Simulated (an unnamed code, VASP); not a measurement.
## HfSeS in two plane-wave programs

Aim: how closely do two programs agree when they are given the same cell, functional and k mesh? The cell is taken from a series of runs on this material, whose earlier steps may have relaxed, scaled, displaced or heated it; both programs get it as it stands.

Method: plane waves, with VASP 6.6.1 beside it; LDA, in the unnamed code.

### Step 1. The starting structure

The cell holds 3 atoms: 1 Hf, 1 S and 1 Se. Cell: a = 3.728 Å, b = 3.647 Å, c = 30.000 Å, α = 90.0°, β = 90.0°, γ = 120.7°. Vacuum lies along c.

### Step 2. VASP: zone-centre phonons, LDA, pair 1

Second derivatives magnify differences that forces hide, and they need a tight electronic threshold.

Lines of VASP's logs that name or quote its potential files are left out.

File INCAR:

```
SYSTEM = HfSeS
PREC = Accurate
ENCUT = 500
EDIFF = 1E-08
NELM = 120
ISMEAR = 0
SIGMA = 0.01
LREAL = .FALSE.
ALGO = Normal
GGA = PW92
NBANDS = 17
LASPH = .TRUE.
LORBIT = 11
LWAVE = .FALSE.
LCHARG = .FALSE.
ISIF = 2
IBRION = 8
GGA_COMPAT = .FALSE.
EFERMI = MIDGAP
NELMDL = -8
KPAR = 2
```

File POSCAR:

```
HfSeS
1.0
    3.7276458054      0.0000000000      0.0000000000
   -1.8638229027      3.1342096735      0.0000000000
    0.0000000000      0.0000000000     30.0000000000
Hf S Se
1 1 1
Direct
    0.9994768519      0.9989537037      0.3348287566
    0.3359398824      0.6718797646      0.3799998122
    0.6645832659      0.3291665317      0.2818380979
```

File KPOINTS:

```
Automatic mesh
0
Gamma
12 12 1
0 0 0
```

Potentials, in the order of the species: Hf_pv, S and Se (LDA family, release 64).

On the command line:

```console
$ mpirun -np 2 vasp_std
```

Numbers of over 12 decimals in the logs are rounded to 6 here.

The program printed:

```text
[banner, memory and clock lines left out]
running    2 mpi-ranks, on    1 nodes
 distrk:  each k-point on    1 cores,    2 groups
 distr:  one band on    1 cores,    1 groups

 POSCAR found type information on POSCAR HfS Se
 POSCAR found :  3 types and       3 ions
|                                                                             |
|               ----> ADVICE to this user running VASP <----                  |
|                                                                             |
|     You enforced a specific xc type in the INCAR file but a different       |
|     [... a line on the potential file left out ...]
|     I HOPE YOU KNOW WHAT YOU ARE DOING!                                     |
|                                                                             |

 LDA part: xc-table for (Slater(with rela. corr.)+PW92), standard interpolation
 POSCAR, INCAR and KPOINTS ok, starting setup
 FFT: planning ... GRIDC
 FFT: planning ... GRID_SOFT
 FFT: planning ... GRID
 WAVECAR not read
 entering main loop
       N       E                     dE             d eps       ncg     rms          rms(c)
DAV:   1     0.110552370078E+03    0.11055E+03   -0.88422E+03  1806   0.876E+02
DAV:   2    -0.106096226181E+02   -0.12116E+03   -0.11796E+03  1991   0.164E+02
DAV:   3    -0.251708929935E+02   -0.14561E+02   -0.14516E+02  2060   0.567E+01
DAV:   4    -0.253897997361E+02   -0.21891E+00   -0.21838E+00  2155   0.869E+00
DAV:   5    -0.253951637196E+02   -0.53640E-02   -0.53602E-02  2108   0.125E+00
DAV:   6    -0.253953913508E+02   -0.22763E-03   -0.22751E-03  2156   0.261E-01
DAV:   7    -0.253954032714E+02   -0.11921E-04   -0.11918E-04  2116   0.564E-02
DAV:   8    -0.253954038902E+02   -0.61881E-06   -0.61865E-06  2180   0.127E-02    0.508E+01
DAV:   9    -0.239067648145E+02    0.14886E+01   -0.44227E+00  1744   0.971E+00    0.369E+01
DAV:  10    -0.238581260185E+02    0.48639E-01   -0.17958E+00  1991   0.757E+00    0.912E+00
DAV:  11    -0.237693145055E+02    0.88812E-01   -0.36536E-01  1858   0.348E+00    0.246E+00
DAV:  12    -0.237681451610E+02    0.11693E-02   -0.33768E-02  2087   0.108E+00    0.355E-01
DAV:  13    -0.237681832075E+02   -0.38047E-04   -0.30235E-03  2052   0.305E-01    0.212E-01
DAV:  14    -0.237682774555E+02   -0.94248E-04   -0.25285E-04  1933   0.942E-02    0.171E-01
[...]
DAV:  25    -0.237693703129E+02   -0.32291E-05   -0.67475E-08  1676   0.625E-04    0.776E-04
DAV:  26    -0.237693719021E+02   -0.15892E-05   -0.24601E-08  1631   0.370E-04    0.681E-04
DAV:  27    -0.237693727372E+02   -0.83511E-06   -0.11553E-08  1542   0.266E-04    0.296E-04
DAV:  28    -0.237693730082E+02   -0.27105E-06   -0.16651E-09  1764   0.172E-04    0.204E-04
DAV:  29    -0.237693731038E+02   -0.95573E-07    0.11984E-10  1535   0.778E-05    0.925E-05
DAV:  30    -0.237693731340E+02   -0.30226E-07    0.38025E-10  1470   0.374E-05    0.581E-05
DAV:  31    -0.237693731469E+02   -0.12828E-07    0.42963E-10  1430   0.280E-05    0.916E-06
DAV:  32    -0.237693731488E+02   -0.19108E-08    0.48530E-10  1289   0.113E-05
   1 F= -.23769373E+02 E0= -.23769373E+02  d E =0.000000E+00
 Linear response reoptimize wavefunctions to high precision
DAV:   1    -0.237693731497E+02   -0.90267E-09    0.48480E-10  1437   0.579E-06
DAV:   2    -0.237693731497E+02    0.15461E-10    0.48761E-10   927   0.227E-06
 Linear response DOF=           9
 Linear response progress:
  Degree of freedom:   1/  9
       N       E                     dE             d eps       ncg     rms          rms(c)
RMM:   1    -0.217437166239E+00   -0.21744E+00    0.39441E+00  2736   0.121E+01
RMM:   2    -0.220784206280E+00   -0.33470E-02   -0.38749E-02  3870   0.127E+00    0.571E-01
RMM:   3    -0.220403872845E+00    0.38033E-03   -0.18276E-03  5270   0.201E-01    0.221E-01
RMM:   4    -0.220061526345E+00    0.34235E-03   -0.19222E-04  5389   0.724E-02    0.149E-01
[...]
RMM:  28    -0.103977903714E+00    0.10608E-08    0.17101E-07  2361   0.446E-05    0.847E-08
 first order change of Fermi-energy  -0.42180E-03
 force on displaced ion       2 direction 1 :  -5.210   0.010  -0.000
 Linear response progress:
  Degree of freedom:   5/  9
       N       E                     dE             d eps       ncg     rms          rms(c)
RMM:   1    -0.102171041591E+00   -0.10217E+00    0.34392E-02  3620   0.194E+00
RMM:   2    -0.102571452983E+00   -0.40041E-03   -0.33399E-03  2464   0.350E-01    0.530E-01
RMM:   3    -0.102848887160E+00   -0.27743E-03   -0.44861E-04  2472   0.112E-01    0.309E-01
RMM:   4    -0.103429386790E+00   -0.58050E-03   -0.38732E-04  2503   0.943E-02    0.265E-02
RMM:   5    -0.103253170480E+00    0.17622E-03   -0.27236E-05  2561   0.267E-02    0.140E-02
RMM:   6    -0.103226001895E+00    0.27169E-04   -0.28281E-06  2704   0.834E-03    0.668E-03
RMM:   7    -0.103261060902E+00   -0.35059E-04   -0.12234E-06  2450   0.518E-03    0.256E-03
RMM:   8    -0.103251434587E+00    0.96263E-05   -0.71321E-08  2604   0.140E-03    0.171E-03
RMM:   9    -0.103251179460E+00    0.25513E-06   -0.16139E-08  2706   0.346E-04    0.161E-03
RMM:  10    -0.103248029147E+00    0.31503E-05    0.24318E-08  2465   0.647E-04    0.281E-03
RMM:  11    -0.103245965417E+00    0.20637E-05   -0.24847E-07  2641   0.367E-04    0.459E-04
[...]
RMM:   6    -0.140931958317E+00    0.52857E-04   -0.43068E-06  2476   0.820E-03    0.336E-03
RMM:   7    -0.140950109176E+00   -0.18151E-04   -0.58378E-07  2593   0.335E-03    0.278E-03
RMM:   8    -0.140954476591E+00   -0.43674E-05   -0.23678E-07  2630   0.164E-03    0.789E-04
RMM:   9    -0.140948591373E+00    0.58852E-05   -0.58334E-08  2535   0.781E-04    0.944E-04
RMM:  10    -0.140946611187E+00    0.19802E-05   -0.15439E-07  2664   0.949E-04    0.465E-04
RMM:  11    -0.140947202699E+00   -0.59151E-06   -0.53210E-08  2577   0.202E-04    0.260E-04
RMM:  12    -0.140946619731E+00    0.58297E-06   -0.82814E-08  2847   0.458E-04    0.215E-04
RMM:  13    -0.140946165787E+00    0.45394E-06   -0.11423E-07  2726   0.164E-04    0.165E-04
RMM:  14    -0.140945968709E+00    0.19708E-06   -0.11763E-07  2857   0.151E-04    0.266E-05
RMM:  15    -0.140945862587E+00    0.10612E-06   -0.83597E-08  2859   0.103E-04    0.343E-05
RMM:  16    -0.140945850280E+00    0.12308E-07   -0.69606E-08  2934   0.107E-04    0.181E-05
RMM:  17    -0.140945858071E+00   -0.77916E-08   -0.38354E-08  2707   0.576E-05    0.222E-05
 first order change of Fermi-energy  -0.11268E+01
 force on displaced ion       2 direction 3 :  -0.000  -0.277  -9.455
 Linear response progress:
  Degree of freedom:   7/  9
       N       E                     dE             d eps       ncg     rms          rms(c)
RMM:   1    -0.780601795078E-01   -0.78060E-01    0.65119E-02  6230   0.139E+00
RMM:   2    -0.797284967374E-01   -0.16683E-02   -0.22258E-03  4490   0.240E-01    0.357E-01
RMM:   3    -0.798969474123E-01   -0.16845E-03   -0.39596E-04  4387   0.883E-02    0.230E-01
RMM:   4    -0.803607676180E-01   -0.46382E-03   -0.24156E-04  4322   0.770E-02    0.322E-02
RMM:   5    -0.802170820085E-01    0.14369E-03   -0.21226E-05  4259   0.229E-02    0.183E-02
RMM:   6    -0.802056518451E-01    0.11430E-04   -0.23734E-06  4720   0.679E-03    0.967E-03
RMM:   7    -0.802235568882E-01   -0.17905E-04   -0.49030E-07  4300   0.351E-03    0.357E-03
RMM:   8    -0.802204490760E-01    0.31078E-05   -0.53090E-08  4661   0.942E-04    0.249E-03
RMM:   9    -0.802199462591E-01    0.50282E-06   -0.11256E-08  4540   0.351E-04    0.651E-04
RMM:  10    -0.802187275762E-01    0.12187E-05    0.81678E-10  4311   0.399E-04    0.170E-04
RMM:  11    -0.802186271223E-01    0.10045E-06   -0.62488E-08  4755   0.116E-04    0.511E-05
RMM:  12    -0.802186836332E-01   -0.56511E-07   -0.57302E-09  4879   0.606E-05    0.294E-05
RMM:  13    -0.802187092967E-01   -0.25663E-07    0.21223E-08  4926   0.400E-05    0.748E-06
RMM:  14    -0.802187173849E-01   -0.80882E-08    0.36688E-08  4432   0.335E-05    0.650E-06
 first order change of Fermi-energy  -0.37694E-03
 force on displaced ion       3 direction 1 :  -3.751  -0.004   0.001
 Linear response progress:
  Degree of freedom:   8/  9
       N       E                     dE             d eps       ncg     rms          rms(c)
RMM:   1    -0.774175525607E-01   -0.77418E-01    0.63767E-02  3606   0.140E+00
RMM:   2    -0.791171025230E-01   -0.16995E-02   -0.23320E-03  2605   0.242E-01    0.361E-01
RMM:   3    -0.792812193817E-01   -0.16412E-03   -0.39680E-04  2548   0.873E-02    0.233E-01
RMM:   4    -0.797355389847E-01   -0.45432E-03   -0.22907E-04  2505   0.758E-02    0.331E-02
RMM:   5    -0.795972772939E-01    0.13826E-03   -0.18911E-05  2460   0.221E-02    0.175E-02
RMM:   6    -0.795850761420E-01    0.12201E-04   -0.21171E-06  2757   0.664E-03    0.931E-03
RMM:   7    -0.796028689191E-01   -0.17793E-04   -0.45241E-07  2486   0.343E-03    0.344E-03
RMM:   8    -0.795997365935E-01    0.31323E-05    0.10830E-07  2709   0.903E-04    0.233E-03
RMM:   9    -0.795995833436E-01    0.15325E-06   -0.10372E-07  2664   0.303E-04    0.957E-04
RMM:  10    -0.795982590105E-01    0.13243E-05    0.19505E-07  2517   0.395E-04    0.229E-04
RMM:  11    -0.795982192458E-01    0.39765E-07   -0.26176E-08  2642   0.110E-04    0.335E-05
RMM:  12    -0.795982336246E-01   -0.14379E-07    0.10909E-07  2738   0.571E-05    0.385E-05
RMM:  13    -0.795982749372E-01   -0.41313E-07    0.14111E-07  2725   0.405E-05    0.903E-06
RMM:  14    -0.795982911373E-01   -0.16200E-07    0.17356E-07  2645   0.380E-05    0.322E-06
RMM:  15    -0.795982927632E-01   -0.16258E-08    0.17956E-07  2690   0.350E-05    0.493E-06
RMM:  16    -0.795982827350E-01    0.10028E-07    0.17478E-07  2652   0.334E-05    0.161E-06
RMM:  17    -0.795982821002E-01    0.63478E-09    0.17301E-07  2262   0.293E-05    0.121E-06
RMM:  18    -0.795982847238E-01   -0.26236E-08    0.17791E-07  2324   0.291E-05    0.911E-07
RMM:  19    -0.795982838136E-01    0.91018E-09    0.17970E-07  2372   0.291E-05    0.102E-06
RMM:  20    -0.795982834313E-01    0.38233E-09    0.17899E-07  2134   0.285E-05    0.147E-07
RMM:  21    -0.795982836827E-01   -0.25139E-09    0.18059E-07  2134   0.284E-05    0.219E-07
RMM:  22    -0.795982836711E-01    0.11536E-10    0.18033E-07  1650   0.280E-05    0.381E-08
 first order change of Fermi-energy  -0.79215E-01
 force on displaced ion       3 direction 2 :  -0.000  -3.979  -0.364
 Linear response progress:
  Degree of freedom:   9/  9
       N       E                     dE             d eps       ncg     rms          rms(c)
RMM:   1    -0.119867563376E+00   -0.11987E+00    0.68842E-02  3643   0.141E+00
RMM:   2    -0.119784917181E+00    0.82646E-04   -0.22071E-03  2560   0.233E-01    0.508E-01
RMM:   3    -0.119690938169E+00    0.93979E-04   -0.31925E-04  2578   0.816E-02    0.312E-01
RMM:   4    -0.119785401469E+00   -0.94463E-04   -0.13976E-04  2536   0.502E-02    0.261E-02
RMM:   5    -0.119756841155E+00    0.28560E-04   -0.50786E-06  2591   0.112E-02    0.170E-02
RMM:   6    -0.119718390743E+00    0.38450E-04   -0.40034E-06  2515   0.768E-03    0.342E-03
RMM:   7    -0.119728174116E+00   -0.97834E-05   -0.28630E-07  2531   0.236E-03    0.381E-03
RMM:   8    -0.119729944641E+00   -0.17705E-05   -0.70902E-08  2698   0.947E-04    0.229E-03
RMM:   9    -0.119728193098E+00    0.17515E-05   -0.28600E-08  2553   0.606E-04    0.815E-04
RMM:  10    -0.119729040134E+00   -0.84704E-06   -0.20862E-08  2554   0.303E-04    0.126E-04
RMM:  11    -0.119729251646E+00   -0.21151E-06   -0.15916E-08  2652   0.138E-04    0.185E-04
RMM:  12    -0.119729756794E+00   -0.50515E-06    0.16627E-08  2845   0.318E-04    0.220E-04
RMM:  13    -0.119729749609E+00    0.71847E-08    0.94158E-08  2662   0.719E-05    0.138E-04
 first order change of Fermi-energy  -0.57092E+00
 force on displaced ion       3 direction 3 :  -0.000  -0.379  -9.956
 Linear response finished
```

Parts of OUTCAR (step 2):

```text
ion  position               nearest neighbor table
   1  0.999  0.999  0.335-   2 2.51   2 2.52   2 2.52   3 2.63   3 2.66   3 2.66
   2  0.336  0.672  0.380-   1 2.51   1 2.52   1 2.52
   3  0.665  0.329  0.282-   1 2.63   1 2.66   1 2.66

  LATTYP: Found a base centered orthorhombic cell.
 ALAT       =     3.7276458054
 B/A-ratio  =     1.6816027258
 C/A-ratio  =     8.0479749327

 Subroutine GETGRP returns: Found  2 space group operations
 (whereof  2 operations were pure point group operations)

The static configuration has the point symmetry C_1h.

 Found     43 irreducible k-points:

   k-points           NKPTS =     43   k-points in BZ     NKDIM =     43   number of bands    NBANDS=     17

   dimension x,y,z NGX =    28 NGY =   28 NGZ =  224
   dimension x,y,z NGXF=    56 NGYF=   56 NGZF=  448

   ENCUT  =  500.0 eV  36.75 Ry    6.06 a.u.   6.80  6.65 54.70*2*pi/ulx,y,z

   NELECT =      22.0000    total number of electrons

 k-points in reciprocal lattice and weights: Automatic mesh
   0.00000000  0.00000000  0.00000000       0.007
   0.08333333  0.00000000  0.00000000       0.028
   0.16666667  0.00000000  0.00000000       0.028
   0.25000000  0.00000000  0.00000000       0.028
   0.33333333  0.00000000  0.00000000       0.028
   0.41666667  0.00000000  0.00000000       0.028
   0.50000000  0.00000000  0.00000000       0.014
   0.00000000  0.08333333  0.00000000       0.014
   0.08333333  0.08333333  0.00000000       0.028
[...]
0.16666667  0.41666667  0.00000000       0.014
   0.00000000  0.50000000  0.00000000       0.007

 average (electrostatic) potential at core
       1 -47.0698       2 -95.4927       3 -67.5231

  Total       -1.7107609     -0.4191715     -0.1060743      0.0000000     -0.0005585      0.0000000
  in kB       -7.8201655     -1.9161011     -0.4848826      0.0000000     -0.0025528      0.0000000
  external PRESSURE =      -3.4070498 kB  Pullay stress =       0.0000000 kB

  energy-cutoff  :      500.00
  volume of cell :      350.50
      direct lattice vectors                 reciprocal lattice vectors
     3.727645805  0.000000000  0.000000000     0.268265831  0.159529850  0.000000000
    -1.863822903  3.134209674  0.000000000     0.000000000  0.319059701  0.000000000
     0.000000000  0.000000000 30.000000000     0.000000000  0.000000000  0.033333333

 POSITION                                       TOTAL-FORCE (eV/Angst)
 -----------------------------------------------------------------------------------
      1.86382      3.13093     10.04486         0.000000      0.000885      0.020307
      0.00000      2.10581     11.39999        -0.000000     -0.000626     -0.042303
      1.86382      1.03168      8.45514        -0.000000     -0.000259      0.021996
 -----------------------------------------------------------------------------------
    total drift:                               -0.000000     -0.000137      0.000273

 Eigenvectors and eigenvalues of the dynamical matrix
 ----------------------------------------------------

   1 f  =    9.085351 THz    57.084943 2PiTHz  303.054683 cm-1    37.573975 meV
             X         Y         Z           dx          dy          dz
      1.863823  3.130930 10.044863     0.000000    0.023567    0.372899
      0.000000  2.105812 11.399994    -0.000000   -0.063020   -0.924971
      1.863823  1.031677  8.455143     0.000000    0.004543    0.028747

   2 f  =    6.866119 THz    43.141099 2PiTHz  229.029080 cm-1    28.395974 meV
             X         Y         Z           dx          dy          dz
      1.863823  3.130930 10.044863    -0.000000   -0.159191    0.029259
      0.000000  2.105812 11.399994     0.000000    0.921723   -0.057014
      1.863823  1.031677  8.455143    -0.000000   -0.347729   -0.007948

   3 f  =    6.790602 THz    42.666612 2PiTHz  226.510110 cm-1    28.083662 meV
             X         Y         Z           dx          dy          dz
      1.863823  3.130930 10.044863    -0.160396    0.000000   -0.000000
      0.000000  2.105812 11.399994     0.923778   -0.000000   -0.000000
      1.863823  1.031677  8.455143    -0.347717    0.000000    0.000000

   4 f  =    6.513011 THz    40.922455 2PiTHz  217.250661 cm-1    26.935637 meV
             X         Y         Z           dx          dy          dz
      1.863823  3.130930 10.044863    -0.000000    0.034563    0.492228
      0.000000  2.105812 11.399994     0.000000   -0.020806    0.174099
      1.863823  1.031677  8.455143    -0.000000   -0.038647   -0.851046

   5 f  =    3.289613 THz    20.669250 2PiTHz  109.729690 cm-1    13.604741 meV
             X         Y         Z           dx          dy          dz
      1.863823  3.130930 10.044863     0.000000    0.596484   -0.035622
      0.000000  2.105812 11.399994    -0.000000   -0.188262    0.011268
      1.863823  1.031677  8.455143    -0.000000   -0.777988    0.045858

   6 f  =    3.154517 THz    19.820413 2PiTHz  105.223351 cm-1    13.046027 meV
             X         Y         Z           dx          dy          dz
      1.863823  3.130930 10.044863    -0.598067    0.000000   -0.000000
      0.000000  2.105812 11.399994     0.189292   -0.000000    0.000000
      1.863823  1.031677  8.455143     0.778771   -0.000000    0.000000

   7 f/i=    0.000733 THz     0.004608 2PiTHz    0.024461 cm-1     0.003033 meV
             X         Y         Z           dx          dy          dz
      1.863823  3.130930 10.044863     0.785232   -0.000000    0.000000
      0.000000  2.105812 11.399994     0.332870   -0.000000    0.000000
      1.863823  1.031677  8.455143     0.522119   -0.000000    0.000000

   8 f/i=    0.001336 THz     0.008396 2PiTHz    0.044570 cm-1     0.005526 meV
             X         Y         Z           dx          dy          dz
      1.863823  3.130930 10.044863     0.000000    0.149859   -0.770751
      0.000000  2.105812 11.399994     0.000000    0.063409   -0.326668
      1.863823  1.031677  8.455143     0.000000    0.099897   -0.512614

   9 f/i=    0.002459 THz     0.015449 2PiTHz    0.082015 cm-1     0.010169 meV
             X         Y         Z           dx          dy          dz
      1.863823  3.130930 10.044863    -0.000000   -0.771140   -0.149919
      0.000000  2.105812 11.399994    -0.000000   -0.326435   -0.063463
      1.863823  1.031677  8.455143    -0.000000   -0.512177   -0.099772

 ELASTIC MODULI CONTR FROM IONIC RELAXATION (kBar)
 Direction    XX          YY          ZZ          XY          YZ          ZX
 --------------------------------------------------------------------------------
 XX         -93.9067    -58.7643   -131.1318     -0.0000     46.9945      0.0000
 YY         -58.7643   -101.4863   -133.9593     -0.0000    -60.6988      0.0000
 ZZ        -131.1318   -133.9593   -228.6881     -0.0000     -5.8188      0.0000
 XY          -0.0000     -0.0000     -0.0000    -16.7307     -0.0000     46.7521
 YZ          46.9945    -60.6988     -5.8188     -0.0000   -155.2912      0.0000
 ZX           0.0000      0.0000      0.0000     46.7521      0.0000   -132.5072
 --------------------------------------------------------------------------------
```

Harder data sets than Hf_pv exist (the GW ones), and pressures, volumes and forces can shift noticeably with them.

[end of part 1 of 2]

[Lines on the potential files, build, host, timing and source positions are cut from VASP's logs without a mark.]

[Logs are printed without paths, hosts, clocks, repeated set-up lines and the standing remarks that a program may print on its own settings, such as how far it seeks lower states.]

[Hosts, paths, dates, database ids (printed as entryN), source tags and the programs' standing remarks are cut or masked in the printed files.]

[VASP runs that did not converge can be left out without a line of their own.]
